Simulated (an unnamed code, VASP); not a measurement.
# Hf2P2CO2 (Hf2CO2 MXene under blue phosphorene, AB): VASP beside the unnamed code, part 2 of 2

One calculation is typed for both programs; each brings its own data sets. How far apart do they land? Of the first pair: The structure shown is the start of the unnamed-code relaxation below; VASP solves that cell, so the two are compared at the walk's first step.

VASP 6.6.1 and the unnamed code.

So far: The starting structure; the unnamed code: relaxation, PBE with D3(BJ); VASP: single point, PBE with D3(BJ), start cell, pair 1.

### Step 4. Differences

Known differences besides the potentials themselves: the unnamed code cuts the interaction across the vacuum, VASP repeats the sheet with a dipole correction (LDIPOL); the data sets hold 78 valence electrons in the unnamed code (on its default PAW (the set named soft_2) files) and 46 in VASP; the cutoff is 420 eV in the unnamed code and 520 eV in VASP. Total energies have different zeros and are not compared.

Forces (eV/Å; atoms numbered as in POSCAR):

| atom | unnamed code x, y, z | VASP x, y, z |
| --- | --- | --- |
| O1 | 0.000, 0.000, 3.087 | 0.000, 0.000, 3.242 |
| O2 | 0.000, 0.000, -2.832 | 0.000, 0.000, -2.975 |
| Hf3 | 0.000, 0.000, -4.475 | 0.000, 0.000, -4.558 |
| Hf4 | 0.000, 0.000, 4.187 | 0.000, 0.000, 4.254 |
| C5 | 0.000, 0.000, 0.111 | 0.000, 0.000, 0.116 |
| P6 | 0.000, 0.000, 0.014 | 0.000, 0.000, 0.100 |
| P7 | 0.000, 0.000, -0.093 | 0.000, 0.000, -0.179 |

The forces differ by 58 meV/Å r.m.s., which is 3.5 % of the r.m.s. force of 1.666 eV/Å (both taken over all components). VASP's last cycles still show a density residual of 1e-02, so its state may not be settled. Where the cell holds vacuum, a pressure given here is an average over it and none of the material.

### Step 5. The unnamed code: relaxation, PBE with D3(BJ)

This run makes the geometry at which the two programs are then compared.

The structure compared here is the end of the unnamed-code relaxation.

This is the run of step 2 again, met here at its other cell.

### Step 6. VASP: single point, PBE with D3(BJ), relaxed cell, pair 2

The same cell, functional, mesh and smearing now go to VASP, with its own data sets.

Input file INCAR:

```
SYSTEM = Hf2P2CO2
PREC = Accurate
ENCUT = 520
EDIFF = 1E-06
NELM = 120
ISMEAR = -1
SIGMA = 0.05
LREAL = .FALSE.
ALGO = Normal
GGA = PE
IVDW = 12
NBANDS = 30
LASPH = .TRUE.
LORBIT = 11
LWAVE = .FALSE.
LCHARG = .FALSE.
ISIF = 2
LDIPOL = .TRUE.
IDIPOL = 3
DIPOL = 0.5 0.5 0.492
LVHAR = .TRUE.
GGA_COMPAT = .FALSE.
EFERMI = MIDGAP
NELMDL = -8
KPAR = 2
```

Input file POSCAR:

```
Hf2P2CO2
1.0
    3.2586689805      0.0000000000      0.0000000000
   -1.6293344902      2.8220901196      0.0000000000
    0.0000000000      0.0000000000     49.4429467946
O Hf C P
2 2 1 2
Direct
    0.3333333333      0.6666666667      0.4113356362
    0.6666666667      0.3333333333      0.5048892767
    0.6666666667      0.3333333333      0.4303415354
    0.3333333333      0.6666666667      0.4859879678
    0.0000000000      0.0000000000      0.4581646472
    0.0000000000      0.0000000000      0.5645496768
    0.6666666667      0.3333333333      0.5896768309
```

Input file KPOINTS:

```
Automatic mesh
0
Gamma
12 12 1
0 0 0
```

Potentials, in the order of the species: O, Hf_pv, C and P (PBE family, release 64).

Run with:

```
$ mpirun -np 2 vasp_std
```

Numbers of over 12 decimals in the logs are rounded to 6 here.

The program printed:

```text
[... set-up lines as in an earlier step ...]
 entering main loop
       N       E                     dE             d eps       ncg     rms          rms(c)
DAV:   1     0.337853650795E+03    0.33785E+03   -0.20298E+04  1420   0.116E+03
DAV:   2    -0.174289220684E+02   -0.35528E+03   -0.34366E+03  1592   0.258E+02
DAV:   3    -0.685857384836E+02   -0.51157E+02   -0.50641E+02  1338   0.975E+01
DAV:   4    -0.705933277224E+02   -0.20076E+01   -0.19975E+01  1460   0.209E+01
[...]
DAV:  28    -0.613536218190E+02   -0.16862E-05   -0.32492E-08   870   0.873E-04    0.295E-04
DAV:  29    -0.613536236969E+02   -0.18778E-05   -0.49091E-08   876   0.691E-04    0.250E-04
DAV:  30    -0.613536240252E+02   -0.32829E-06   -0.98299E-09   858   0.328E-04
   1 F= -.62958611E+02 E0= -.62958610E+02  d E =-.260557E-05
```

Parts of OUTCAR (step 6):

```text
 Edisp (eV)   -1.60499

  Total      -0.95397    -0.95397    -0.74535    -0.00000     0.00000     0.00000
  in kB      -3.36147    -3.36147    -2.62637    -0.00000     0.00000     0.00000
  external pressure =       -3.12 kB  Pullay stress =        0.00 kB

 POSITION                                       TOTAL-FORCE (eV/Angst)
 -----------------------------------------------------------------------------------
     -0.00000      1.88139     20.33765         0.000000      0.000000      0.174906
      1.62933      0.94070     24.96321        -0.000000      0.000000     -0.173524
      1.62933      0.94070     21.27735         0.000000     -0.000000     -0.085425
     -0.00000      1.88139     24.02868        -0.000000     -0.000000      0.082777
      0.00000      0.00000     22.65301         0.000000     -0.000000      0.000322
      0.00000      0.00000     27.91300         0.000000     -0.000000      0.091151
      1.62933      0.94070     29.15536         0.000000     -0.000000     -0.090207
 -----------------------------------------------------------------------------------
    total drift:                               -0.000000     -0.000000      0.000859

  FREE ENERGIE OF THE ION-ELECTRON SYSTEM (eV)
  ---------------------------------------------------
  free  energy   TOTEN  =       -62.9586113859 eV

  energy  without entropy=      -62.9586087804  energy(sigma->0) =      -62.95861008

[... 1 part as in an earlier step ...]

[... 2 further parts left out ...]
[key lines of the parts left out:]
E-fermi :  -2.6710
```

### Step 7. Comparison

What differs besides the data sets and the points named for the pairs above, as far as they apply: the data sets hold 78 valence electrons in the unnamed code (on its default PAW (the set named soft_2) files) and 46 in VASP. Total energies have different zeros and are not compared.

The two programs side by side:

| quantity | unnamed code | VASP | difference |
| --- | --- | --- | --- |
| gap on the k mesh (eV) | 0.948 | 0.984 | -0.037 |

Forces (eV/Å; atoms numbered as in POSCAR):

| atom | unnamed code x, y, z | VASP x, y, z |
| --- | --- | --- |
| O1 | 0.000, 0.000, 0.000 | 0.000, 0.000, 0.175 |
| O2 | 0.000, 0.000, 0.000 | 0.000, 0.000, -0.174 |
| Hf3 | 0.000, 0.000, 0.000 | 0.000, 0.000, -0.085 |
| Hf4 | 0.000, 0.000, 0.000 | 0.000, 0.000, 0.083 |
| C5 | 0.000, 0.000, 0.000 | 0.000, 0.000, 0.000 |
| P6 | 0.000, 0.000, 0.000 | 0.000, 0.000, 0.091 |
| P7 | 0.000, 0.000, 0.000 | 0.000, 0.000, -0.090 |

The forces differ by 66 meV/Å r.m.s., where the r.m.s. force is 0.000 eV/Å in the unnamed code and 0.066 eV/Å in VASP: the atoms lie near their places of rest in the unnamed code, so a percentage would say little (all taken over all components). A gap on the mesh is an upper bound, since the band edges may lie between its points; neither run holds spin-orbit coupling, which can move the band edges of a compound of Hf. Where the cell holds vacuum, a pressure given here is an average over it and none of the material.

### Step 8. Results

```json
{
  "r.m.s. force difference (single point, PBE with D3(BJ), start cell, pair 1)": "3.5 % of the r.m.s. force",
  "r.m.s. force difference (single point, PBE with D3(BJ), relaxed cell, pair 2)": "66 meV/Å"
}
```

What this shows: The r.m.s. force difference is 66 meV/Å (single point, PBE with D3(BJ), relaxed cell, pair 2), beyond the 12 meV/Å picked in this series as the mark of a large difference. The data sets hold unlike numbers of valence electrons (78 in the unnamed code and 46 in VASP), so part of the differences may come from the potentials. What causes the difference of the single point, PBE with D3(BJ), start cell, pair 1 pair stays open here. What causes the difference of the single point, PBE with D3(BJ), relaxed cell, pair 2 pair stays open here. Such differences can come from data sets, numerical settings and the points named under the comparisons, not from the functional's error against experiment.

[Lines on the potential files, build, host, timing and source positions are cut from VASP's logs without a mark.]

[Logs are printed without paths, hosts, clocks, repeated set-up lines and the standing remarks that a program may print on its own settings, such as how far it seeks lower states.]

[Hosts, paths, dates, database ids (printed as entryN), source tags and the programs' standing remarks are cut or masked in the printed files.]

[VASP runs that did not converge can be left out without a line of their own.]
